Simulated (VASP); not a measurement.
# Fe3Ge with SCAN: from relaxation to properties, part 6 of 8

Wanted: the relaxed cell of Fe3Ge and its properties. The start is a cell from a database of measured crystal structures.

VASP 6.6.1, plane waves and PAW; the level of theory is named at each step.

Still holding for the runs below: The magnetic state follows from one typed start and may not be the lowest. The k-mesh is coarse for a metal.

So far, moment of the cell, from the last line of the log (μB): step 2 (relaxing cell and atoms (SCAN)) 14.8; step 4 (density, ELF and potential (SCAN)) 14.8; step 6 (total and projected DOS (SCAN)) 14.8; step 8 (volume scan with SCAN, volume scale 0.94) 13.8; step 9 (volume scan with SCAN, volume scale 0.96) 14.2.

### 12. Volume scan with SCAN, volume scale 1.02

Level of this step: SCAN, spin-polarised from a ferromagnetic start; plane waves and PAW (Fe, Ge_d) (VASP).

Contents of INCAR:

```
SYSTEM = Fe3Ge
PREC = Accurate
ENCUT = 410
EDIFF = 1E-06
NELM = 100
ISMEAR = 1
SIGMA = 0.2
LREAL = .FALSE.
ALGO = Normal
METAGGA = SCAN
LASPH = .TRUE.
NBANDS = 60
ISPIN = 2
MAGMOM = 2.517 2.517 2.517 2.517 2.517 2.517 -0.132 -0.132
LMAXMIX = 4
LORBIT = 11
LWAVE = .FALSE.
LCHARG = .FALSE.
KPAR = 4
ISIF = 2
```

Contents of POSCAR:

```
Fe3Ge
1.0
    5.1581424226      0.0000000000      0.0000000000
   -2.5790712113      4.4670823744      0.0000000000
    0.0000000000      0.0000000000      4.2258429897
Fe Ge
6 2
Direct
    0.8388153241      0.6776306482      0.2500000000
    0.1611846759      0.8388153241      0.7500000000
    0.3223693518      0.1611846759      0.2500000000
    0.1611846759      0.3223693518      0.7500000000
    0.8388153241      0.1611846759      0.2500000000
    0.6776306482      0.8388153241      0.7500000000
    0.3333333333      0.6666666667      0.2500000000
    0.6666666667      0.3333333333      0.7500000000
```

Contents of KPOINTS:

```
Automatic mesh
0
Gamma
5 5 5
0 0 0
```

PAW data sets: Fe and Ge_d (PBE family, release 64).

Command:

```
$ mpirun -np 4 vasp_std
```

Output:

```text
[... set-up lines as in an earlier step ...]
 entering main loop
       N       E                     dE             d eps       ncg     rms          rms(c)
DAV:   1     0.631947455862E+03    0.63195E+03   -0.26150E+04  4272   0.251E+03
DAV:   2    -0.271924738216E+02   -0.65914E+03   -0.60781E+03  3600   0.589E+02
DAV:   3    -0.153059965935E+03   -0.12587E+03   -0.11461E+03  3612   0.193E+02
DAV:   4    -0.161702888200E+03   -0.86429E+01   -0.85459E+01  4080   0.603E+01
[...]
DAV:  19    -0.147728837393E+03   -0.64946E-05   -0.39558E-07  2156   0.335E-03    0.548E-04
DAV:  20    -0.147728835659E+03    0.17345E-05   -0.16577E-07  1988   0.250E-03    0.319E-04
DAV:  21    -0.147728835490E+03    0.16920E-06   -0.96722E-08  1928   0.166E-03
   1 F= -.14772884E+03 E0= -.14773034E+03  d E =0.451484E-02  mag=    14.9454
```

The job ended after 2.5 min (4 MPI ranks of Intel Xeon Platinum 8259CL at 2.50GHz (Skylake/Cascade Lake), shared host; peak memory 1.1 GiB).

OUTCAR, selected parts (step 12):

```text
  Total       -2.1339995     -2.1339995     -1.9293210     -0.0000000     -0.0000000      0.0000000
  in kB      -35.1135099    -35.1135099    -31.7456642     -0.0000000     -0.0000000      0.0000000
  external PRESSURE =     -33.9908947 kB  Pullay stress =       0.0000000 kB

 POSITION                                       TOTAL-FORCE (eV/Angst)
 -----------------------------------------------------------------------------------
      2.57907      3.02703      1.05646         0.000000      0.053708      0.000000
     -1.33195      3.74706      3.16938        -0.046512      0.026854      0.000000
      1.24712      0.72003      1.05646        -0.046512     -0.026854     -0.000000
      0.00000      1.44005      3.16938         0.000000     -0.053708     -0.000000
      3.91102      0.72003      1.05646         0.046512     -0.026854     -0.000000
      1.33195      3.74706      3.16938         0.046512      0.026854      0.000000
     -0.00000      2.97805      1.05646         0.000000      0.000000     -0.000000
      2.57907      1.48903      3.16938         0.000000      0.000000     -0.000000
 -----------------------------------------------------------------------------------
    total drift:                               -0.000000      0.000000      0.000000

  FREE ENERGIE OF THE ION-ELECTRON SYSTEM (eV)
  ---------------------------------------------------
  free  energy   TOTEN  =      -147.7288354898 eV

  energy  without entropy=     -147.7333503293  energy(sigma->0) =     -147.73034044

 magnetization (x)
# of ion       s       p       d       tot
------------------------------------------
    1       -0.002  -0.022   2.577   2.553
    2       -0.002  -0.022   2.577   2.553
    3       -0.002  -0.022   2.577   2.553
    4       -0.002  -0.022   2.577   2.553
    5       -0.002  -0.022   2.577   2.553
    6       -0.002  -0.022   2.577   2.553
    7       -0.010  -0.125   0.004  -0.131
    8       -0.010  -0.125   0.004  -0.131
--------------------------------------------------
tot         -0.032  -0.385  15.473  15.056

[... 1 part as in an earlier step ...]

[... 2 further parts left out ...]
[key lines of the parts left out:]
E-fermi :   7.2509
```

Spin moment in the PAW sphere by atom:

```csv
atom,spin moment in the PAW sphere (μB)
Fe1,2.55
Fe2,2.55
Fe3,2.55
Fe4,2.55
Fe5,2.55
Fe6,2.55
Ge7,-0.13
Ge8,-0.13
```

The pressure falls from -0.01 to -3.40 GPa.

The run ends at a pressure of -3.40 GPa, with forces up to 0.054 eV/Å.

### 13. Volume scan with SCAN, volume scale 1.04

INCAR is that of step 12.

POSCAR, as its differences from that of step 12:

```diff
@@ -2,5 +2,5 @@
 1.0
-    5.1581424226      0.0000000000      0.0000000000
-   -2.5790712113      4.4670823744      0.0000000000
-    0.0000000000      0.0000000000      4.2258429897
+    5.1916377925      0.0000000000      0.0000000000
+   -2.5958188962      4.4960902156      0.0000000000
+    0.0000000000      0.0000000000      4.2532842975
 Fe Ge
```

KPOINTS is that of step 12.

Command:

```
$ mpirun -np 4 vasp_std
```

Output:

```text
[... set-up lines as in an earlier step ...]
 entering main loop
       N       E                     dE             d eps       ncg     rms          rms(c)
DAV:   1     0.631593524997E+03    0.63159E+03   -0.26513E+04  4196   0.250E+03
DAV:   2    -0.273376345026E+02   -0.65893E+03   -0.60896E+03  3600   0.589E+02
DAV:   3    -0.152919073681E+03   -0.12558E+03   -0.11353E+03  3608   0.192E+02
DAV:   4    -0.161886723174E+03   -0.89676E+01   -0.88552E+01  4108   0.609E+01
[...]
DAV:  18    -0.147668596878E+03   -0.14019E-05   -0.48005E-07  2208   0.425E-03    0.698E-04
DAV:  19    -0.147668600053E+03   -0.31758E-05   -0.35707E-07  2140   0.325E-03    0.465E-04
DAV:  20    -0.147668599466E+03    0.58692E-06   -0.16985E-07  2004   0.242E-03
   1 F= -.14766860E+03 E0= -.14767065E+03  d E =0.613769E-02  mag=    15.1748
```

It took 2.5 min on 4 MPI ranks; peak memory 1.1 GiB; 9.8 min of CPU time.

From OUTCAR (step 13):

```text
  Total       -3.9261018     -3.9261018     -3.7029836     -0.0000000      0.0000000     -0.0000000
  in kB      -63.3590016    -63.3590016    -59.7583445     -0.0000000      0.0000000     -0.0000000
  external PRESSURE =     -62.1587826 kB  Pullay stress =       0.0000000 kB

 POSITION                                       TOTAL-FORCE (eV/Angst)
 -----------------------------------------------------------------------------------
      2.59582      3.04669      1.06332         0.000000      0.113679     -0.000000
     -1.34060      3.77139      3.18996        -0.098449      0.056839     -0.000000
      1.25522      0.72470      1.06332        -0.098449     -0.056839      0.000000
      0.00000      1.44940      3.18996        -0.000000     -0.113679      0.000000
      3.93642      0.72470      1.06332         0.098449     -0.056839      0.000000
      1.34060      3.77139      3.18996         0.098449      0.056839     -0.000000
     -0.00000      2.99739      1.06332        -0.000000     -0.000000      0.000000
      2.59582      1.49870      3.18996        -0.000000     -0.000000      0.000000
 -----------------------------------------------------------------------------------
    total drift:                               -0.000000      0.000000      0.000000

  FREE ENERGIE OF THE ION-ELECTRON SYSTEM (eV)
  ---------------------------------------------------
  free  energy   TOTEN  =      -147.6685994665 eV

  energy  without entropy=     -147.6747371589  energy(sigma->0) =     -147.67064536

 magnetization (x)
# of ion       s       p       d       tot
------------------------------------------
    1       -0.001  -0.023   2.618   2.594
    2       -0.001  -0.023   2.618   2.594
    3       -0.001  -0.023   2.618   2.594
    4       -0.001  -0.023   2.618   2.594
    5       -0.001  -0.023   2.618   2.594
    6       -0.001  -0.023   2.618   2.594
    7       -0.006  -0.123   0.003  -0.127
    8       -0.006  -0.123   0.003  -0.127
--------------------------------------------------
tot         -0.020  -0.384  15.713  15.310

[... 1 part as in an earlier step ...]

[... 2 further parts left out ...]
[key lines of the parts left out:]
E-fermi :   7.0392
```

Spin moment in the PAW sphere by atom:

```csv
atom,spin moment in the PAW sphere (μB)
Fe1,2.59
Fe2,2.59
Fe3,2.59
Fe4,2.59
Fe5,2.59
Fe6,2.59
Ge7,-0.13
Ge8,-0.13
```

The pressure falls from -3.40 to -6.22 GPa.

The run ends at a pressure of -6.22 GPa, with forces up to 0.11 eV/Å.

### 14. Volume scan with SCAN, volume scale 1.06

A prediction first. A parabola through the 6 pressures of evenly scaled cells so far, P = 0.07 -170.8 t +199 t² GPa with t = ln(V/V₁) and V₁ the volume at scale 1, gives -9.21 GPa at t = +0.0583.

INCAR is that of step 13.

POSCAR, as its differences from that of step 13:

```diff
@@ -2,5 +2,5 @@
 1.0
-    5.1916377925      0.0000000000      0.0000000000
-   -2.5958188962      4.4960902156      0.0000000000
-    0.0000000000      0.0000000000      4.2532842975
+    5.2247064407      0.0000000000      0.0000000000
+   -2.6123532203      4.5247285050      0.0000000000
+    0.0000000000      0.0000000000      4.2803760107
 Fe Ge
```

KPOINTS is that of step 13.

Command:

```
$ mpirun -np 4 vasp_std
```

Output:

```text
[... set-up lines as in an earlier step ...]
 entering main loop
       N       E                     dE             d eps       ncg     rms          rms(c)
DAV:   1     0.627565486905E+03    0.62757E+03   -0.26338E+04  4200   0.248E+03
DAV:   2    -0.267216077245E+02   -0.65429E+03   -0.60438E+03  3600   0.592E+02
DAV:   3    -0.153154122430E+03   -0.12643E+03   -0.11453E+03  3600   0.192E+02
DAV:   4    -0.162046406458E+03   -0.88923E+01   -0.87901E+01  4112   0.609E+01
[...]
DAV:  18    -0.147579598682E+03   -0.12342E-05   -0.47431E-07  2260   0.441E-03    0.694E-04
DAV:  19    -0.147579599862E+03   -0.11797E-05   -0.30479E-07  2104   0.322E-03    0.500E-04
DAV:  20    -0.147579599763E+03    0.98818E-07   -0.15725E-07  2020   0.241E-03
   1 F= -.14757960E+03 E0= -.14758312E+03  d E =0.105712E-01  mag=    15.4083
```

It took 2.4 min on 4 MPI ranks; peak memory 1.1 GiB.

OUTCAR, selected parts (step 14):

```text
  Total       -5.4548005     -5.4548005     -5.3725959     -0.0000000      0.0000000      0.0000000
  in kB      -86.3680501    -86.3680501    -85.0664716     -0.0000000      0.0000000      0.0000000
  external PRESSURE =     -85.9341906 kB  Pullay stress =       0.0000000 kB

 POSITION                                       TOTAL-FORCE (eV/Angst)
 -----------------------------------------------------------------------------------
      2.61235      3.06609      1.07009         0.000000      0.187639      0.000000
     -1.34914      3.79541      3.21028        -0.162500      0.093819      0.000000
      1.26321      0.72932      1.07009        -0.162500     -0.093819      0.000000
      0.00000      1.45863      3.21028        -0.000000     -0.187639     -0.000000
      3.96149      0.72932      1.07009         0.162500     -0.093819      0.000000
      1.34914      3.79541      3.21028         0.162500      0.093819     -0.000000
     -0.00000      3.01649      1.07009         0.000000      0.000000     -0.000000
      2.61235      1.50824      3.21028         0.000000      0.000000     -0.000000
 -----------------------------------------------------------------------------------
    total drift:                               -0.000000      0.000000      0.000000

  FREE ENERGIE OF THE ION-ELECTRON SYSTEM (eV)
  ---------------------------------------------------
  free  energy   TOTEN  =      -147.5795997629 eV

  energy  without entropy=     -147.5901710008  energy(sigma->0) =     -147.58312351

 magnetization (x)
# of ion       s       p       d       tot
------------------------------------------
    1       -0.000  -0.023   2.658   2.635
    2       -0.000  -0.023   2.658   2.635
    3       -0.000  -0.023   2.658   2.635
    4       -0.000  -0.023   2.658   2.635
    5       -0.000  -0.023   2.658   2.635
    6       -0.000  -0.023   2.658   2.635
    7       -0.003  -0.121   0.002  -0.122
    8       -0.003  -0.121   0.002  -0.122
--------------------------------------------------
tot         -0.007  -0.380  15.953  15.565

[... 1 part as in an earlier step ...]

[... 2 further parts left out ...]
[key lines of the parts left out:]
E-fermi :   6.8269
```

The pressure falls from -6.22 to -8.59 GPa. The parabola predicted -9.21 GPa, -0.61 GPa off.

### 15. The series together

Times are for 4 MPI ranks of Intel Xeon Platinum 8259CL at 2.50GHz (Skylake/Cascade Lake), shared host. Results by setting:

```csv
no.,volume scale,energy above the lowest point (meV/atom),pressure (GPa),time,memory (GiB)
1,0.94,21.28,11.33,2.5 min,1.1
2,0.96,9.63,7.418,2.8 min,1.1
3,0.98,2.31,3.742,2.8 min,1.1
4,1,0,-0.005555,2.6 min,1.1
5,1.02,3.07,-3.399,2.5 min,1.1
6,1.04,10.53,-6.216,2.5 min,1.1
7,1.06,21.47,-8.593,2.4 min,1.1
```

### 16. Fit for SCAN

This step: Birch-Murnaghan fit, SCAN; plane waves and PAW (VASP 6.6.1).

No new run; the numbers come from the runs before.

The fit is poor or the pressure derivative of its modulus unusual (most solids lie near 4 to 5), which can come from the mesh or from a state that changes along the scan.

Numbers from this step:

- pressure derivative of the bulk modulus: 1.427
- r.m.s. error of the fit: 2.30e-4 eV/atom
- minimum inside the sampled range: yes
- bulk modulus: 158.3 GPa
- equilibrium volume of the fit: 11.91 Å³/atom

Energy above the fitted minimum against volume:

```csv
volume (Å³/atom),energy above the fitted minimum (eV/atom)
11.217,0.0210
11.455,0.00930
11.694,0.00198
11.933,-3.3e-4
12.171,0.00274
12.410,0.0102
12.649,0.0211
```

The fitted volume lies -0.16 % from the relaxed one. The atoms bear forces along the scan, since they were held; freeing them would lower the modulus.

[end of part 6 of 8]

[Lines on the potential files, build, host, timing and source positions are cut from VASP's logs without a mark.]

[Logs are printed without paths, hosts, clocks, repeated set-up lines and the standing remarks that a program may print on its own settings, such as how far it seeks lower states.]

[Hosts, paths, dates, database ids (printed as entryN), source tags and the programs' standing remarks are cut or masked in the printed files.]

[A measured line is paired with the nearest computed mode of its activity, which favours agreement.]

[In band tables of VASP the shares of atoms and orbitals are scaled to a sum of 1 inside the atoms' spheres.]
